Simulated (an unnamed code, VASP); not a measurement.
# Cross-check of TiO2 between VASP and the unnamed code, part 2 of 2

Aim: how closely do two programs agree when they are given the same cell, functional and k mesh? The cell is taken from a series of runs on this material, whose earlier steps may have relaxed, scaled, displaced or heated it; both programs get it as it stands.

VASP 6.6.1 and the unnamed code.

So far: The structure; the unnamed code: relaxation of cell and atoms, PBEsol.

## Step 3: VASP: relaxation of cell and atoms, PBEsol

Level of this step: PBEsol, no spin polarisation; plane waves and PAW (Ti_sv, O) (VASP).

The same cell, functional, mesh and smearing now go to VASP, with its own data sets.

Lines of VASP's logs that name or quote its potential files are left out.

Contents of INCAR:

```
SYSTEM = TiO2
PREC = Accurate
ENCUT = 600
EDIFF = 1E-07
NELM = 120
ISMEAR = -1
SIGMA = 0.02
LREAL = .FALSE.
ALGO = Normal
GGA = PS
NBANDS = 60
LASPH = .TRUE.
LORBIT = 11
LWAVE = .FALSE.
LCHARG = .FALSE.
ISIF = 3
IBRION = 2
NSW = 80
EDIFFG = -0.005
GGA_COMPAT = .FALSE.
NELMIN = 4
EFERMI = MIDGAP
KPAR = 2
```

Contents of POSCAR:

```
TiO2
1.0
    4.5922000000      0.0000000000      0.0000000000
    0.0000000000      4.5922000000      0.0000000000
    0.0000000000      0.0000000000      5.9148000000
Ti O
4 8
Direct
    0.0000000000      0.0000000000      0.0000000000
    0.5000000000      0.5000000000      0.2500000000
    0.0000000000      0.0000000000      0.5000000000
    0.5000000000      0.5000000000      0.7500000000
    0.3049600000      0.3049600000      0.0000000000
    0.1950400000      0.8049600000      0.2500000000
    0.6950400000      0.6950400000      0.0000000000
    0.8049600000      0.1950400000      0.2500000000
    0.3049600000      0.3049600000      0.5000000000
    0.1950400000      0.8049600000      0.7500000000
    0.6950400000      0.6950400000      0.5000000000
    0.8049600000      0.1950400000      0.7500000000
```

Contents of KPOINTS:

```
Automatic mesh
0
Gamma
6 6 5
0 0 0
```

PAW data sets: Ti_sv and O (PBE family, release 64).

On the command line:

```sh
$ mpirun -np 2 vasp_std
```

Numbers of over 12 decimals in the logs are rounded to 6 here.

Log:

```text
[banner, memory and clock lines left out]
running    2 mpi-ranks, on    1 nodes
 distrk:  each k-point on    1 cores,    2 groups
 distr:  one band on    1 cores,    1 groups

 POSCAR found type information on POSCAR TiO
 POSCAR found :  2 types and      12 ions
|                                                                             |
|               ----> ADVICE to this user running VASP <----                  |
|                                                                             |
|     You enforced a specific xc type in the INCAR file but a different       |
|     [... a line on the potential file left out ...]
|     I HOPE YOU KNOW WHAT YOU ARE DOING!                                     |
|                                                                             |

 LDA part: xc-table for (Slater+PW92), standard interpolation
 POSCAR, INCAR and KPOINTS ok, starting setup
 FFT: planning ... GRIDC
 FFT: planning ... GRID_SOFT
 FFT: planning ... GRID
 WAVECAR not read
 entering main loop
       N       E                     dE             d eps       ncg     rms          rms(c)
DAV:   1     0.159013998385E+04    0.15901E+04   -0.51593E+04  3600   0.210E+03
DAV:   2     0.193019191549E+03   -0.13971E+04   -0.13267E+04  3628   0.626E+02
DAV:   3    -0.120710154113E+03   -0.31373E+03   -0.29941E+03  4616   0.252E+02
DAV:   4    -0.144136854475E+03   -0.23427E+02   -0.23348E+02  5320   0.756E+01
DAV:   5    -0.145310029535E+03   -0.11732E+01   -0.11725E+01  5452   0.139E+01    0.443E+01
DAV:   6    -0.113276212765E+03    0.32034E+02   -0.19264E+02  4908   0.964E+01    0.171E+01
DAV:   7    -0.112675060198E+03    0.60115E+00   -0.28865E+01  4724   0.310E+01    0.116E+01
DAV:   8    -0.112925118712E+03   -0.25006E+00   -0.98099E+00  4576   0.222E+01    0.798E+00
DAV:   9    -0.112203599576E+03    0.72152E+00   -0.44506E+00  4572   0.145E+01    0.167E+00
DAV:  10    -0.112215333665E+03   -0.11734E-01   -0.27176E-01  4324   0.292E+00    0.725E-01
DAV:  11    -0.112209774579E+03    0.55591E-02   -0.28826E-02  3884   0.845E-01    0.147E-01
DAV:  12    -0.112210250514E+03   -0.47594E-03   -0.27454E-03  5272   0.332E-01    0.199E-01
DAV:  13    -0.112209714541E+03    0.53597E-03   -0.17829E-03  4612   0.281E-01    0.311E-02
DAV:  14    -0.112209717040E+03   -0.24988E-05   -0.15538E-04  4560   0.593E-02    0.141E-02
DAV:  15    -0.112209719155E+03   -0.21150E-05   -0.19686E-05  4524   0.235E-02    0.155E-02
DAV:  16    -0.112209717762E+03    0.13934E-05   -0.82939E-06  4844   0.197E-02    0.423E-03
DAV:  17    -0.112209717935E+03   -0.17327E-06   -0.69326E-07  3712   0.406E-03    0.243E-03
DAV:  18    -0.112209717943E+03   -0.85674E-08   -0.12751E-07  2356   0.315E-03
   1 F= -.11220972E+03 E0= -.11220972E+03  d E =-.112210E+03
[...]
2 F= -.11221070E+03 E0= -.11221070E+03  d E =-.982513E-03
[...]
3 F= -.11221440E+03 E0= -.11221440E+03  d E =-.467967E-02
 curvature:  -0.26 expect dE=-0.684E-03 dE for cont linesearch -0.467E-07
 trial: gam= 0.14462 g(F)=  0.138E-02 g(S)=  0.122E-02 ort = 0.558E-04 (trialstep = 0.906E+00)
 search vector abs. value=  0.298E-02
 bond charge predicted
       N       E                     dE             d eps       ncg     rms          rms(c)
DAV:   1    -0.112216140479E+03   -0.17429E-02   -0.45956E-01  3624   0.399E+00    0.359E-01
DAV:   2    -0.112216137107E+03    0.33717E-05   -0.18913E-02  4460   0.763E-01    0.200E-01
DAV:   3    -0.112215691907E+03    0.44520E-03   -0.24123E-03  4944   0.239E-01    0.104E-01
DAV:   4    -0.112215553959E+03    0.13795E-03   -0.70914E-04  5328   0.176E-01    0.435E-02
DAV:   5    -0.112215554903E+03   -0.94398E-06   -0.93509E-05  4776   0.537E-02    0.271E-02
DAV:   6    -0.112215556814E+03   -0.19106E-05   -0.15335E-05  5416   0.231E-02    0.749E-03
DAV:   7    -0.112215556874E+03   -0.60041E-07   -0.18623E-06  4668   0.725E-03    0.255E-03
DAV:   8    -0.112215556674E+03    0.19982E-06   -0.23211E-07  2832   0.289E-03    0.817E-04
DAV:   9    -0.112215556693E+03   -0.19269E-07   -0.28751E-08  1828   0.122E-03
   4 F= -.11221556E+03 E0= -.11221556E+03  d E =-.115908E-02
 trial-energy change:   -0.001159  1 .order   -0.001159   -0.002361    0.000044
 step:   0.8895(harm=  0.8895)  dis= 0.00205  next Energy=  -112.215557 (dE=-0.116E-02)
 reached required accuracy - stopping structural energy minimisation
```

OUTCAR, selected parts (step 3):

```text
ion  position               nearest neighbor table
   1  0.000  0.000  0.000-   6 1.95   8 1.95  10 1.95  12 1.95   7 1.98   5 1.98
   2  0.500  0.500  0.250-   5 1.95   7 1.95   9 1.95  11 1.95   6 1.98   8 1.98
   3  0.000  0.000  0.500-   6 1.95   8 1.95  10 1.95  12 1.95  11 1.98   9 1.98
   4  0.500  0.500  0.750-   5 1.95   7 1.95   9 1.95  11 1.95  10 1.98  12 1.98
   5  0.305  0.305  0.000-   2 1.95   4 1.95   1 1.98
   6  0.195  0.805  0.250-   1 1.95   3 1.95   2 1.98
   7  0.695  0.695  0.000-   2 1.95   4 1.95   1 1.98
   8  0.805  0.195  0.250-   1 1.95   3 1.95   2 1.98
   9  0.305  0.305  0.500-   2 1.95   4 1.95   3 1.98
  10  0.195  0.805  0.750-   1 1.95   3 1.95   4 1.98
  11  0.695  0.695  0.500-   2 1.95   4 1.95   3 1.98
  12  0.805  0.195  0.750-   1 1.95   3 1.95   4 1.98

  LATTYP: Found a simple tetragonal cell.
 ALAT       =     4.5922000000
 C/A-ratio  =     1.2880101041

 Subroutine GETGRP returns: Found 16 space group operations
 (whereof  8 operations were pure point group operations)

The static configuration has the point symmetry D_2h.
 The point group associated with its full space group is D_4h.

 Found     30 irreducible k-points:

   k-points           NKPTS =     30   k-points in BZ     NKDIM =     30   number of bands    NBANDS=     60

   dimension x,y,z NGX =    40 NGY =   40 NGZ =   48
   dimension x,y,z NGXF=    80 NGYF=   80 NGZF=   96

   ENCUT  =  600.0 eV  44.10 Ry    6.64 a.u.   9.17  9.17 11.81*2*pi/ulx,y,z

   NELECT =      96.0000    total number of electrons

 k-points in reciprocal lattice and weights: Automatic mesh
   0.00000000  0.00000000  0.00000000       0.006
   0.16666667  0.00000000  0.00000000       0.022
   0.33333333  0.00000000  0.00000000       0.022
   0.50000000  0.00000000  0.00000000       0.011
   0.16666667  0.16666667  0.00000000       0.022
   0.33333333  0.16666667  0.00000000       0.044
   0.50000000  0.16666667  0.00000000       0.022
   0.33333333  0.33333333  0.00000000       0.022
   0.50000000  0.33333333  0.00000000       0.022
[...]
0.50000000  0.33333333  0.40000000       0.044
   0.50000000  0.50000000  0.40000000       0.011

 average (electrostatic) potential at core
       1 -75.9242       2 -75.9242       3 -75.9242       4 -75.9242       5 -69.2458
       6 -69.2458       7 -69.2458       8 -69.2458       9 -69.2458      10 -69.2458
      11 -69.2458      12 -69.2458

 E-fermi :   5.7059

 k-point     1 :       0.0000    0.0000    0.0000
  band No.  band energies     occupation
    ...
     44       3.3415      2.00000
     45       4.0999      2.00000
     46       4.3311      2.00000
     47       4.3311      2.00000
     48       4.7902      2.00000
     49       6.6215      0.00000
     50       6.8990      0.00000
     51       7.1946      0.00000
     52       7.2923      0.00000
     53       7.2923      0.00000
    ...

 k-point     2 :       0.1667    0.0000    0.0000
  band No.  band energies     occupation
    ...
     44       3.2298      2.00000
     45       3.8245      2.00000
     46       3.9192      2.00000
     47       4.1056      2.00000
     48       4.6895      2.00000
     49       6.7774      0.00000
     50       7.0989      0.00000
     51       7.4006      0.00000
     52       7.4047      0.00000
     53       7.4501      0.00000
    ...

 k-point     3 :       0.3333    0.0000    0.0000
  band No.  band energies     occupation
    ...
     44       3.3711      2.00000
     45       3.3711      2.00000
     46       3.5261      2.00000
     47       3.8825      2.00000
     48       4.3811      2.00000
     49       6.9643      0.00000
     50       6.9643      0.00000
     51       7.0773      0.00000
     52       7.3253      0.00000
     53       7.6565      0.00000
    ...

  Total        0.0128041      0.0128041     -0.0267720     -0.0000000      0.0000000      0.0000000
  in kB        0.1653266      0.1653266     -0.3456792     -0.0000000      0.0000000      0.0000000
  external PRESSURE =      -0.0050087 kB  Pullay stress =       0.0000000 kB

  energy-cutoff  :      600.00
  volume of cell :      124.08
      direct lattice vectors                 reciprocal lattice vectors
     4.592252997  0.000000000  0.000000000     0.217758037  0.000000000  0.000000000
     0.000000000  4.592252997  0.000000000     0.000000000  0.217758037  0.000000000
     0.000000000  0.000000000  5.883914662     0.000000000  0.000000000  0.169954878

 POSITION                                       TOTAL-FORCE (eV/Angst)
 -----------------------------------------------------------------------------------
      4.59225      4.59225      5.88391        -0.000000     -0.000000     -0.000000
      2.29613      2.29613      1.47098        -0.000000     -0.000000     -0.000000
      4.59225      4.59225      2.94196        -0.000000     -0.000000     -0.000000
      2.29613      2.29613      4.41294        -0.000000     -0.000000     -0.000000
      1.39739      1.39739      5.88391         0.003165      0.003165      0.000000
      0.89873      3.69352      1.47098        -0.003165      0.003165     -0.000000
      3.19486      3.19486      0.00000        -0.003165     -0.003165      0.000000
      3.69352      0.89873      1.47098         0.003165     -0.003165     -0.000000
      1.39739      1.39739      2.94196         0.003165      0.003165     -0.000000
      0.89873      3.69352      4.41294        -0.003165      0.003165      0.000000
      3.19486      3.19486      2.94196        -0.003165     -0.003165     -0.000000
      3.69352      0.89873      4.41294         0.003165     -0.003165      0.000000
 -----------------------------------------------------------------------------------
    total drift:                               -0.000000      0.000000     -0.000000

  FREE ENERGIE OF THE ION-ELECTRON SYSTEM (eV)
  ---------------------------------------------------
  free  energy   TOTEN  =      -112.2155566932 eV

  energy  without entropy=     -112.2155566932  energy(sigma->0) =     -112.21555669

 reached required accuracy - stopping structural energy minimisation

 total charge
# of ion       s       p       d       tot
------------------------------------------
    1        2.227   6.311   1.738  10.276
    2        2.227   6.311   1.738  10.276
    3        2.227   6.311   1.738  10.276
    4        2.227   6.311   1.738  10.276
    5        1.564   3.487   0.000   5.051
    6        1.564   3.487   0.000   5.051
    7        1.564   3.487   0.000   5.051
    8        1.564   3.487   0.000   5.051
    9        1.564   3.487   0.000   5.051
   10        1.564   3.487   0.000   5.051
   11        1.564   3.487   0.000   5.051
   12        1.564   3.487   0.000   5.051
--------------------------------------------------
tot         21.420  53.140   6.952  81.511

[... 3 further parts left out ...]
```

CONTCAR:

```
TiO2
   1.00000000000000
     4.5922529966126362    0.0000000000000000    0.0000000000000000
     0.0000000000000000    4.5922529966126362    0.0000000000000000
     0.0000000000000000    0.0000000000000000    5.8839146616206905
  Ti              O
     4     8
Direct
     1.0000000000000000    1.0000000000000000    1.0000000000000000
     0.5000000000000000    0.5000000000000000    0.2500000000000000
     1.0000000000000000    1.0000000000000000    0.5000000000000000
     0.5000000000000000    0.5000000000000000    0.7500000000000000
     0.3042939827065178    0.3042939827065178    1.0000000000000000
     0.1957060172934822    0.8042939827065178    0.2500000000000000
     0.6957060172934822    0.6957060172934822    0.0000000000000000
     0.8042939827065178    0.1957060172934822    0.2500000000000000
     0.3042939827065178    0.3042939827065178    0.5000000000000000
     0.1957060172934822    0.8042939827065178    0.7500000000000000
     0.6957060172934822    0.6957060172934822    0.5000000000000000
     0.8042939827065178    0.1957060172934822    0.7500000000000000
```

## Step 4: Side by side

Known differences besides the potentials themselves: the unnamed code makes its cores anew for this functional, VASP keeps those of its PBE data sets; the unnamed code adds a Pulay correction to the stress that steers its cell, VASP none. Total energies have different zeros and are not compared.

The two programs side by side:

```csv
quantity,unnamed code,VASP,difference
volume (Å³),123.92,124.08,-0.13 %
"edge a after relaxation, in the typed setting (Å)",4.591,4.592,-0.02 %
"edge c after relaxation, in the typed setting (Å)",5.878,5.884,-0.09 %
```

## Step 5: Summary of results

- difference in volume (relaxation of cell and atoms, PBEsol): -0.13 %

In words: The difference in volume is -0.13 % (relaxation of cell and atoms, PBEsol), within the 1.2 % picked in this series as the mark of a large difference, as far as the stopping tolerances let one tell. How closely two codes agree says nothing of how well the functional describes the real material.

[Lines on the potential files, build, host, timing and source positions are cut from VASP's logs without a mark.]

[Logs are printed without paths, hosts, clocks, repeated set-up lines and the standing remarks that a program may print on its own settings, such as how far it seeks lower states.]

[Hosts, paths, dates, database ids (printed as entryN), source tags and the programs' standing remarks are cut or masked in the printed files.]

[VASP runs that did not converge can be left out without a line of their own.]
